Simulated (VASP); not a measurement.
OSZICAR of a VASP run on Al (fcc):

File OSZICAR:
```
       N       E                     dE             d eps       ncg     rms          rms(c)
DAV:   1    -0.242825079485E+01   -0.24283E+01   -0.73644E+02  1265   0.248E+02
DAV:   2    -0.374823932686E+01   -0.13200E+01   -0.11850E+01  1410   0.243E+01
DAV:   3    -0.375793967826E+01   -0.97004E-02   -0.96967E-02  1395   0.235E+00
DAV:   4    -0.375796879332E+01   -0.29115E-04   -0.29114E-04  1485   0.122E-01
DAV:   5    -0.375796896933E+01   -0.17601E-06   -0.17521E-06  1415   0.779E-03    0.127E+00
DAV:   6    -0.374527274846E+01    0.12696E-01   -0.17440E-03  1195   0.313E-01    0.740E-01
DAV:   7    -0.373594651437E+01    0.93262E-02   -0.52647E-03  1240   0.506E-01    0.143E-01
DAV:   8    -0.373594296680E+01    0.35476E-05   -0.25509E-05  1300   0.535E-02    0.696E-03
DAV:   9    -0.373594145264E+01    0.15142E-05   -0.11133E-06  1325   0.706E-03    0.122E-03
DAV:  10    -0.373594104293E+01    0.40971E-06   -0.63369E-09   625   0.837E-04
   1 F= -.37359410E+01 E0= -.37357088E+01  d E =-.696731E-03
```

### Question
Which electronic solver shows in the log?

### Answer
It is blocked Davidson (ALGO = Normal, or the opening steps of other solvers). The INCAR had ALGO = Normal.

### Question
Can the final energy be trusted as converged?

### Answer
Only as far as self-consistency, which was reached. The k-mesh is coarse (KSPACING = 0.5), and this log can't show whether the energy is converged with k-points. It stopped with EDIFF = 1E-6, NELM = 100 (PBE GGA, plane waves, VASP's PBE PAW potentials (set 64)).

The compound is Al in the fcc structure. The cell was not relaxed at this level: it holds one atom and is slightly strained from cubic to face-centred orthorhombic. The run is one of a series of settings (KGAMMA = .FALSE., KSPACING = 0.5, KPOINTS file removed against the base run), some of them coarse on purpose.
